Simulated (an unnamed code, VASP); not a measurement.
## Si27C26O (O_C): VASP beside the unnamed code

One calculation is typed for both programs; each brings its own data sets. How far apart do they land? The cell is taken from a series of runs on this material, whose earlier steps may have relaxed, scaled, displaced or heated it; both programs get it as it stands.

Calculated with the unnamed code; plane waves, with VASP 6.6.1 beside it; r2SCAN.

**1. Set-up**

The cell holds 54 atoms: 27 Si, 26 C and 1 O. Its edges and angles: a = 9.242 Å, b = 9.242 Å, c = 9.242 Å, α = 60.0°, β = 60.0°, γ = 60.0°. It derives from SiC (SiC (F-43m)). Nearest the centre at fractional (0.417, 0.417, 0.417): O54 at 0.29 Å, Si15 at 1.95 Å, Si17 at 1.96 Å, Si23 at 1.96 Å, Si14 at 2.20 Å, C33 at 3.05 Å, C35 at 3.05 Å, C42 at 3.05 Å.

Structure file:

```
Si C O
1.0
     0.00000    6.53489    6.53489
     6.53489    0.00000    6.53489
     6.53489    6.53489    0.00000
Si C O
27 26 1
Direct
  0.00022 0.99939 0.99967
  0.00131 0.99953 0.33265
  0.00070 0.99931 0.66685
  0.00073 0.33207 0.00019
  0.00013 0.33158 0.33255
  0.00053 0.33177 0.66705
  0.00049 0.66608 0.99995
  0.00062 0.66595 0.33269
  0.00044 0.66672 0.66778
  0.33319 0.99953 0.00077
  0.33277 0.99881 0.33222
  0.33343 0.99912 0.66678
  0.33310 0.33158 0.99958
  0.31999 0.31890 0.31945
  0.33326 0.33158 0.67570
  0.33323 0.66595 0.00007
  0.33238 0.67620 0.33184
  0.33361 0.66693 0.66784
  0.66739 0.99931 0.00016
  0.66732 0.99912 0.33289
  0.66794 0.99937 0.66739
  0.66759 0.33177 0.99998
  0.67625 0.33158 0.33272
  0.66824 0.33222 0.66769
  0.66832 0.66672 0.99990
  0.66838 0.66693 0.33307
  0.66736 0.66646 0.66681
  0.08375 0.08242 0.08321
  0.08317 0.08201 0.41714
  0.08427 0.08276 0.74982
  0.08326 0.41609 0.08272
  0.07873 0.41708 0.41794
  0.08644 0.41674 0.74663
  0.08407 0.74910 0.08352
  0.08591 0.74612 0.41769
  0.08434 0.74954 0.75024
  0.41768 0.08201 0.08262
  0.41834 0.07743 0.41780
  0.41805 0.08491 0.74692
  0.41849 0.41708 0.07819
  0.41800 0.41668 0.74971
  0.41823 0.74612 0.08536
  0.41804 0.74867 0.41750
  0.41769 0.74976 0.75061
  0.75036 0.08276 0.08373
  0.74747 0.08491 0.41750
  0.75088 0.08283 0.75034
  0.74718 0.41674 0.08590
  0.75025 0.41668 0.41745
  0.75106 0.41645 0.75052
  0.75078 0.74954 0.08380
  0.75115 0.74976 0.41715
  0.75086 0.74956 0.75032
  0.43044 0.42852 0.42990
```

**2. The unnamed code: single point, r2SCAN**

The unnamed code runs on its PAW soft_1 files.

With cell and atoms fixed, the geometry can't cause a difference; cores, projectors, grids and the points listed under the comparison can.

File input.yaml:

```yaml
crystal:
  checkpoint: "../q0_M2.relax.run"
  host: checkpoint
basis:
  ecutwfc: 500
  xc_grid: 2
hamiltonian:
  xc: r2scan
  pseudopotentials: { kind: paw, paw: { folder: soft_1 } }
kpoints:
  mp_grid: { grid: [2, 2, 2], shift: [0.5, 0.5, 0.5] }
magnetization:
  spin_polarized: true
  initial_magnetization: 2
  spin_locking: { lock_magnetization: hard }
scf:
  occupations: { method: fixed }
  max_iter: 60
output:
  forces: true
  eigenvalues: true
  charged_corrections:
    epsilon: 7.06
    static_epsilon: 10.43
    defect_position: [0.416667, 0.416667, 0.416667]
  eigenstates: { localisation: true }
  populations: true
  efg: {}
  band_densities: [{ bands: [v1, v1] }, { bands: [c1, c1] }]
  write_density: true
  write_potential: true
  volumetric_format: npy
  elf: true
checkpoint:
  read: "../q0_M2.relax.run"
  write: "../q0_M2.point.run"
  compress: false
  write_wavefunctions: false
  write_every: 100000
```

Command:

```console
$ dft run input.yaml --threads 4 --pin off --max-ram 7536MiB --backend cpu --events-out ev --progress --plain --runs-dir out
```

Numbers of over 12 decimals in the logs are rounded to 6 here.

The log of the run:

```text
Warning: This run holds its total moment fixed (magnetization.spin_locking.lock_magnetization: hard) and mixes its density by anderson or broyden (scf.mixing.algorithm, typed or taken by auto). Slabs with a fixed moment have converged under broyden above another state at the same moment, at the default mixing steps and at smaller ones, and under scf.lower_state_search: standard, light or off a state that such a mixer [...]
crystal.checkpoint: the structure is that of <dir>, a `relax` run, at its step 13: its result, under r2scan at a charge of 0 e; 54 atoms read, 0 with a starting moment; crystal.structure_sha256 for this input is
Engine: dft, aarch64-unknown-linux-gnu
Pseudopotentials: kind: paw
Pseudopotential: Si, paw, valence charge 4, recommended cutoff 500 eV (meta_gga), soft_1/Si.paw
Pseudopotential: C, paw, valence charge 4, recommended cutoff 500 eV (meta_gga), soft_1/C.paw
Pseudopotential: O, paw, valence charge 6, recommended cutoff 500 eV (meta_gga), soft_1/O.paw
Functional definition: r2SCAN
  parameter k0 = 0.174
  parameter k1 = 0.065
  parameter a1 = 4.9479
  exchange = r2scan_x(k0 = k0, k1 = k1, a1 = a1)
  correlation = r2scan_c
Crystal: 54 atoms, lattice volume = 558.142 Å³
Basis set: ecut = 500 eV, 14163 PW (Γ), exchange–correlation on 144×144×144 points (8 copies of the dense FFT grid, shifted against one another)
Bands: 164, of which v1, the nominal top of the filled ones, is band 109 counted from 1 (108 counted from 0)
Symmetry: 1 space group operations
Space group: P1 (ITA 1), of the structure as read, at distance tolerance 8.2e-5 Å
Magnetic group: BNS 1.1 (UNI 1), of the structure as read, at distance tolerance 8.2e-5 Å
k-points: 4 of 8 (time reversal used)
Non-local potential: Si, projectors of the file, l = 0: 2, l = 1: 2, l = 2: 1
Non-local potential: C, projectors of the file, l = 0: 2, l = 1: 2, l = 2: 1
Non-local potential: O, projectors of the file, l = 0: 2, l = 1: 2, l = 2: 1
PAW form: soft (Blöchl's): semilocal exchange-correlation on the pseudo side does not see the compensation charge
PAW frozen core: Si, regenerated for the run's functional (the file was generated under x = pbe(κ = 0.804, μ = 0.219515), c = pbe(β = 0.066725))
PAW frozen core: C, regenerated for the run's functional (the file was generated under x = pbe(κ = 0.804, μ = 0.219515), c = pbe(β = 0.066725))
PAW frozen core: O, regenerated for the run's functional (the file was generated under x = pbe(κ = 0.804, μ = 0.219515), c = pbe(β = 0.066725))
PAW one-centre angular grid: Si, 302 points (default); XC on 160 Gauss nodes
PAW one-centre angular grid: C, 302 points (default); XC on 219 of its mesh's 2255 points in the sphere
PAW one-centre angular grid: O, 302 points (default); XC on 160 Gauss nodes
Initial density: read from a saved state, or passed on in memory by an earlier SCF of this step, an earlier step, the calling program or the single point that the run made first
Stability of the state it starts from, as read at its close in the collinear treatment: not read, because the mixer in use, unlike msr1, does not test its closes by its own steps (another_mixer); its run was given moments
Starting moments: Σ|m| = 2 μB on 54 of 54 sites; this step starts from the density that it was given
Initial wavefunctions: those read from a saved state, or passed on in memory by an earlier step or the calling program
Functional: x = r2scan, c = r2scan; τ floored in thin density (d = 2e-4 eV/Å³)
SCF iter   1: F=—  HF=-24379.923388 eV  |F-HF|=—  |Δ(HF+E_count)|=         —  Δρ=7.75e-7 (↑7.75e-7 ↓7.69e-7)  dr2=1.55e-8  dr2_τ=3.37e-11  dr2_m=2.39e-12  M=2.000 μB ∫|m|=2.109 μB  β_m=1.20  ethr=2.26e-11  ⟨swp⟩=3.1  Hψ=3068  notcnv=0
preconditioner: auto → Resta (q_TF=auto, 2.333 Å⁻¹)  ε∞=4.3  [insulator: Δε(μ)=0.039 eV  Ē_g=12.737 eV  n_scr=112 (ndim 8)  ℏωp=23.1 eV  f_vac=0.000  ε∞_Penn≈4.3]
spin=Collinear: Resta preconditioning applied to the charge; magnetization (m = ρ↑ − ρ↓) channel mixes plain (no charge-response kernel on spin).
SCF iter   2: F=-24379.923388 eV  HF=-24379.923388 eV  |F-HF|=1.31e-10  |Δ(HF+E_count)|=  4.18e-10  Δρ=5.94e-7 (↑5.93e-7 ↓5.94e-7)  dr2=9.09e-9  dr2_τ=2.02e-11  dr2_m=9.96e-13  M=2.000 μB ∫|m|=2.109 μB  ethr=7.10e-12  ⟨swp⟩=6.9  Hψ=5743  notcnv=0
SCF 1 converged in 2 iterations: F = -24379.923388 eV  dr2 = 9.09e-9
[...]
atom  53  Si V_zz =    +0.164365   η = 0.2170   by run symmetry: allowed
            electrostatic potential = -1361.591257 V   contact ρ = 12850.678698 e/Å³   contact ρ_s (e/Å³): all electrons +0.110635, valence +0.108246
  atom  54  C  V_zz =    -0.075232   η = 0.1922   by run symmetry: allowed
            electrostatic potential = -418.569519 V   contact ρ = 865.538535 e/Å³   contact ρ_s (e/Å³): all electrons +0.133433, valence +0.122639
--- Band table (eV; the first three rows and the last of 8) ---
  k-point 0 ↑: bands = [... 105 lower, 8.6368, 9.1548, 9.1556, 11.0228, 12.1353, 12.1745, 12.2631, 12.6107, ... 51 higher]
  k-point 1 ↑: bands = [... 105 lower, 8.6199, 8.8114, 9.0293, 11.0633, 11.8791, 12.7441, 12.8488, 13.2088, ... 51 higher]
  k-point 2 ↑: bands = [... 105 lower, 8.6204, 8.8119, 9.0301, 11.0654, 11.8726, 12.7666, 12.8340, 13.1944, ... 51 higher]
  k-point 3 ↓: bands = [... 105 lower, 8.6414, 8.8398, 9.0453, 11.4612, 12.4202, 12.8905, 13.0604, 13.4827, ... 51 higher]
--- Löwdin populations: 54 sites ---
  site symbol       q [e]    m [muB]
     0     Si      2.9548     0.0242
     1      C      4.9719     0.0079
     2     Si      2.9597     0.0337
     3      C      4.9759     0.0109
     4     Si      2.9544     0.0260
     5      C      4.9750     0.0058
     6     Si      2.9601     0.0324
     7      C      4.9790     0.0168
     8     Si      2.9543     0.0480
     9      C      4.9592     0.0005
    10     Si      2.9467     0.0312
    11      C      4.9668     0.0059
    12     Si      2.9547     0.0246
    13      C      4.9779     0.0112
    14     Si      2.9465     0.0312
    15      C      4.9671     0.0068
    16     Si      2.9551     0.0287
    17      C      4.9754     0.0067
    18     Si      2.9598     0.0337
    19      C      4.9760     0.0111
    20     Si      2.9553     0.0500
    21      C      4.9618     0.0046
    22     Si      2.9472     0.0320
    23      C      4.9687     0.0092
[...]
46     Si      2.9535     0.0291
    47      C      4.9753     0.0099
    48     Si      2.9551     0.0287
    49      C      4.9754     0.0066
    50     Si      2.9532     0.0297
    51      C      4.9730     0.0056
    52     Si      2.9510     0.0221
    53      C      4.9729     0.0056
  spilling = 0.010912 (of n_electrons = 218.000000)
--- Band densities, each state counted as filled ---
  window                                       electrons  max residual (eV)  cut levels
  bands: [v1, v1]                    1.000000 + 1.000000             3.4e-5           0
  bands: [c1, c1]                    1.000000 + 1.000000             3.0e-5           0
```

It took 47 s on 4 threads of Arm Neoverse V2, shared host; peak memory 2.7 GiB.

**3. VASP: single point, r2SCAN**

The same cell, functional and mesh now go to VASP, with its own data sets.

Lines of VASP's logs that name or quote its potential files are left out.

File INCAR:

```
SYSTEM = Si27C26O
PREC = Accurate
ENCUT = 580
EDIFF = 1E-06
NELM = 200
ISMEAR = 0
SIGMA = 0.01
LREAL = Auto
ALGO = Normal
METAGGA = R2SCAN
LASPH = .TRUE.
NBANDS = 152
ISPIN = 2
MAGMOM = 0 0.01 0 0.01 0.01 0.01 0 0.01 0.01 0.01 0.01 0.01 0.01 0.1 0.01 0.01 0.02 0.01 0 0.01 0.01 0.01 0.01 0.01 0.01 0.01 0 0 0 0 0.01 0 0 0 0 0 0 0 0 0 0.01 0 0.01 0 0 0 0 0 0.01 0 0 0 0 0.06
LORBIT = 11
LWAVE = .FALSE.
LCHARG = .FALSE.
ISIF = 2
ISYM = 0
NUPDOWN = 2
GGA_COMPAT = .FALSE.
LMIXTAU = .TRUE.
KPAR = 4
```

File POSCAR:

```
Si27C26O
1.0
    0.0000000000      6.5348887282      6.5348887282
    6.5348887282      0.0000000000      6.5348887282
    6.5348887282      6.5348887282      0.0000000000
Si C O
27 26 1
Direct
    0.0002166528      0.9993936090      0.9996730102
    0.0013142767      0.9995313641      0.3326481901
    0.0007037981      0.9993084494      0.6668475575
    0.0007311407      0.3320742548      0.0001874980
    0.0001254792      0.3315793939      0.3325539486
    0.0005254353      0.3317697354      0.6670498558
    0.0004907368      0.6660828912      0.9999470942
    0.0006180073      0.6659472577      0.3326873893
    0.0004414235      0.6667218428      0.6677756595
    0.3331918328      0.9995313641      0.0007706341
    0.3327654188      0.9988100682      0.3322217762
    0.3334345874      0.9991161760      0.6667779732
    0.3330975913      0.3315793939      0.9995818366
    0.3199934122      0.3188958558      0.3194497696
    0.3332590074      0.3315803972      0.6757025672
    0.3332310319      0.6659472577      0.0000743647
    0.3323803570      0.6761985244      0.3318367144
    0.3336094870      0.6669300112      0.6678386261
    0.6673912002      0.9993084494      0.0001601555
    0.6673216158      0.9991161760      0.3328909447
    0.6679379067      0.9993695750      0.6673942641
    0.6675934984      0.3317697354      0.9999817928
    0.6762462098      0.3315803972      0.3327153647
    0.6682358345      0.3322187375      0.6676921919
    0.6683193020      0.6667218428      0.9998977808
    0.6683822688      0.6669300112      0.3330658443
    0.6673555790      0.6664574045      0.6668119363
    0.0837512309      0.0824224618      0.0832075883
    0.0831661597      0.0820096841      0.4171392885
    0.0842708005      0.0827625312      0.7498173048
    0.0832597130      0.4160930918      0.0827160704
    0.0787329273      0.4170792690      0.4179443166
    0.0864394298      0.4167412560      0.7466326931
    0.0840660372      0.7490977657      0.0835223945
    0.0859076563      0.7461233822      0.4176862640
    0.0843415615      0.7495377596      0.7502362643
    0.4176829311      0.0820096841      0.0826225170
    0.4183401389      0.0774339713      0.4177964963
    0.4180459749      0.0849100302      0.7469219959
    0.4184879592      0.4170792690      0.0781892846
    0.4179979288      0.4166764683      0.7497050868
    0.4182299067      0.7461233822      0.0853640136
    0.4180403417      0.7486713221      0.4174966991
    0.4176926918      0.7497633842      0.7506096414
    0.7503609474      0.0827625312      0.0837271579
    0.7474656384      0.0849100302      0.4175023322
    0.7508818676      0.0828309532      0.7503382249
    0.7471763357      0.4167412560      0.0858957872
    0.7502487294      0.4166764683      0.4174542862
    0.7510596539      0.4164513219      0.7505160112
    0.7507799069      0.7495377596      0.0837979189
    0.7511532840      0.7497633842      0.4171490492
    0.7508604474      0.7495588422      0.7503168048
    0.4304398209      0.4285201314      0.4298961783
```

File KPOINTS:

```
Points of the shifted mesh
8
Reciprocal
 0.2500000000  0.2500000000  0.2500000000 1
 0.2500000000  0.2500000000  0.7500000000 1
 0.2500000000  0.7500000000  0.2500000000 1
 0.2500000000  0.7500000000  0.7500000000 1
 0.7500000000  0.2500000000  0.2500000000 1
 0.7500000000  0.2500000000  0.7500000000 1
 0.7500000000  0.7500000000  0.2500000000 1
 0.7500000000  0.7500000000  0.7500000000 1
```

PAW data sets: Si, C and O (PBE family, release 64).

Command:

```console
$ mpirun -np 8 vasp_std
```

The log of the run:

```text
[banner, memory and clock lines left out]
running    8 mpi-ranks, on    1 nodes
[...]
|                                                                             |
|           W    W    AA    RRRRR   N    N  II  N    N   GGGG   !!!           |
|           W    W   A  A   R    R  NN   N  II  NN   N  G    G  !!!           |
|           W    W  A    A  R    R  N N  N  II  N N  N  G       !!!           |
|           W WW W  AAAAAA  RRRRR   N  N N  II  N  N N  G  GGG   !            |
|           WW  WW  A    A  R   R   N   NN  II  N   NN  G    G                |
|           W    W  A    A  R    R  N    N  II  N    N   GGGG   !!!           |
|                                                                             |
|     For optimal performance we recommend to set                             |
|       NCORE = 2 up to number-of-cores-per-socket                            |
|     NCORE specifies how many cores store one orbital (NPAR=cpu/NCORE).      |
|     This setting can greatly improve the performance of VASP for DFT.       |
[...]
|                                                                             |
|     You enforced a specific xc type in the INCAR file but a different       |
|     [... a line on the potential file left out ...]
|     I HOPE YOU KNOW WHAT YOU ARE DOING!                                     |
|                                                                             |

 LDA part: xc-table for (None), standard interpolation
 POSCAR, INCAR and KPOINTS ok, starting setup
[...]
entering main loop
       N       E                     dE             d eps       ncg     rms          rms(c)
DAV:   1     0.604427730394E+03    0.60443E+03   -0.10974E+05  4864   0.146E+03
DAV:   2    -0.520305831648E+03   -0.11247E+04   -0.10647E+04  5936   0.251E+02
DAV:   3    -0.598599948368E+03   -0.78294E+02   -0.77448E+02  5992   0.613E+01
DAV:   4    -0.600225450323E+03   -0.16255E+01   -0.16190E+01  6000   0.962E+00
[...]
DAV:  20    -0.517591414510E+03   -0.17559E-05   -0.86866E-06  5344   0.906E-03    0.460E-03
DAV:  21    -0.517591415890E+03   -0.13795E-05   -0.11818E-06  3112   0.333E-03    0.360E-03
DAV:  22    -0.517591416444E+03   -0.55480E-06   -0.99718E-07  3440   0.268E-03
   1 F= -.51759142E+03 E0= -.51759140E+03  d E =-.303491E-04  mag=     2.0000
```

Hardware: 8 MPI ranks of Intel Xeon Platinum 8488C (Sapphire Rapids), shared host.

From OUTCAR (step 3):

```text
  FREE ENERGIE OF THE ION-ELECTRON SYSTEM (eV)
  ---------------------------------------------------
  free  energy   TOTEN  =      -517.5914164443 eV

  energy  without entropy=     -517.5913860952  energy(sigma->0) =     -517.59140127

 magnetization (x)
# of ion       s       p       d       tot
------------------------------------------
    1        0.001   0.005   0.000   0.005
    2        0.002   0.006   0.000   0.008
    3        0.001   0.005   0.000   0.006
    4        0.002   0.006   0.000   0.008
    5        0.004   0.009   0.000   0.013
    6        0.002   0.007   0.000   0.009
    7        0.001   0.005   0.000   0.006
    8        0.002   0.007   0.000   0.009
    9        0.001   0.006   0.000   0.008
   10        0.002   0.006   0.000   0.008
   11        0.005   0.009   0.000   0.013
   12        0.002   0.007   0.000   0.009
   13        0.004   0.009   0.000   0.013
[...]
--------------------------------------------------
tot          0.188   0.396   0.000   0.584
```

The run ends at a pressure of -0.06 GPa, with forces up to 0.030 eV/Å.

**4. Differences**

Known differences besides the potentials themselves: VASP starts from the moments at which the unnamed code ended; VASP keeps PBE cores, the unnamed code makes them for the functional; fixed occupations in the unnamed code, narrow Gaussian smearing in VASP; the cutoff is 500 eV in the unnamed code and 580 eV in VASP (PREC = Accurate, projectors in real space); site moments are counted in spheres of each program's own size. Total energies have different zeros and are not compared.

Both answers:

```
                             quantity  unnamed  VASP  difference
total moment, fixed by the input (μB)    2.00  2.00        0.00
                  moment on Si14 (μB)    0.10  0.20       -0.10
                   moment on O54 (μB)    0.06  0.06        0.00
```

The largest component of a force difference here is 21 meV/Å. The total moments and the pattern agree; the site moments differ because the programs count them in spheres of different size.

**5. Summary of results**

- difference in moment on Si14 (single point, r2SCAN): -0.10 μB

What this shows: The difference in moment on Si14 is -0.10 μB (single point, r2SCAN). The single point, r2SCAN pair compares unlike magnetic states, so its differences don't measure the programs. Such differences can come from data sets, numerical settings and the points named under the comparisons, not from the functional's error against experiment.

[Lines on the potential files, build, host, timing and source positions are cut from VASP's logs without a mark.]

[Logs are printed without paths, hosts, clocks, repeated set-up lines and the standing remarks that a program may print on its own settings, such as how far it seeks lower states.]

[Hosts, paths, dates, database ids (printed as entryN), source tags and the programs' standing remarks are cut or masked in the printed files.]

[VASP runs that did not converge can be left out without a line of their own.]
